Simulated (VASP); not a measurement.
Here is the system:

```
Rh
1.0
    0.00000     1.88737     1.88737
    1.88737     0.00000     1.88737
    1.88737     1.88737     0.00000
Rh
1
Direct
  0.00000   0.00000   0.00000
```

Level of theory: PBEsol GGA, VASP's PBE PAW potentials (set 64) (plane waves; VASP 6.6.1). Run with 480 eV cut-off, 20×20×20 Γ-centred mesh, first-order Methfessel-Paxton smearing of 0.10 eV, potentials Rh_pv.

Each row applies one change to this cell, which was relaxed at other settings and keeps the small stress of the first row; at a fixed cut-off the stress holds a Pulay part, so it need not integrate to ΔE exactly. Stress is in GPa, positive when the cell is compressed.

```json
[
 {"change": "none", "ΔE (meV/atom)": "0.0", "σxx": "1.15", "σyy": "1.15", "σzz": "1.15", "largest shear component, with its sign (GPa)": "0.00", "largest force (eV/Å)": "0.000"},
 {"change": "isotropic strain of +0.5 %", "ΔE (meV/atom)": "1.2", "σxx": "-3.20", "σyy": "-3.20", "σzz": "-3.20", "largest shear component, with its sign (GPa)": "0.00", "largest force (eV/Å)": "0.000"},
 {"change": "isotropic strain of -0.5 %", "ΔE (meV/atom)": "4.5", "σxx": "5.86", "σyy": "5.86", "σzz": "5.86", "largest shear component, with its sign (GPa)": "0.00", "largest force (eV/Å)": "0.000"},
 {"change": "isotropic strain of +1.0 %", "ΔE (meV/atom)": "7.8", "σxx": "-7.21", "σyy": "-7.21", "σzz": "-7.21", "largest shear component, with its sign (GPa)": "0.00", "largest force (eV/Å)": "0.000"},
 {"change": "isotropic strain of -1.0 %", "ΔE (meV/atom)": "15.0", "σxx": "10.98", "σyy": "10.98", "σzz": "10.98", "largest shear component, with its sign (GPa)": "0.00", "largest force (eV/Å)": "0.000"},
 {"change": "isotropic strain of +1.5 %", "ΔE (meV/atom)": "19.4", "σxx": "-10.88", "σyy": "-10.88", "σzz": "-10.88", "largest shear component, with its sign (GPa)": "0.00", "largest force (eV/Å)": "0.000"},
 {"change": "isotropic strain of -1.5 %", "ΔE (meV/atom)": "31.9", "σxx": "16.50", "σyy": "16.50", "σzz": "16.50", "largest shear component, with its sign (GPa)": "0.00", "largest force (eV/Å)": "0.000"},
 {"change": "isotropic strain of +2.0 %", "ΔE (meV/atom)": "35.7", "σxx": "-14.26", "σyy": "-14.26", "σzz": "-14.26", "largest shear component, with its sign (GPa)": "0.00", "largest force (eV/Å)": "0.000"},
 {"change": "isotropic strain of -2.0 %", "ΔE (meV/atom)": "55.7", "σxx": "22.51", "σyy": "22.51", "σzz": "22.51", "largest shear component, with its sign (GPa)": "0.00", "largest force (eV/Å)": "0.000"},
 {"change": "isotropic strain of +2.5 %", "ΔE (meV/atom)": "56.4", "σxx": "-17.34", "σyy": "-17.34", "σzz": "-17.34", "largest shear component, with its sign (GPa)": "0.00", "largest force (eV/Å)": "0.000"},
 {"change": "isotropic strain of -2.5 %", "ΔE (meV/atom)": "86.7", "σxx": "28.97", "σyy": "28.97", "σzz": "28.97", "largest shear component, with its sign (GPa)": "0.00", "largest force (eV/Å)": "0.000"},
 {"change": "isotropic strain of +3.0 %", "ΔE (meV/atom)": "81.2", "σxx": "-20.17", "σyy": "-20.17", "σzz": "-20.17", "largest shear component, with its sign (GPa)": "0.00", "largest force (eV/Å)": "0.000"},
 {"change": "isotropic strain of -3.0 %", "ΔE (meV/atom)": "125.3", "σxx": "35.93", "σyy": "35.93", "σzz": "35.93", "largest shear component, with its sign (GPa)": "0.00", "largest force (eV/Å)": "0.000"}
]
```

Failed runs are left out, and for metals the shear rows, which the mesh's noise covers.

The compound is Rh in the fcc structure.
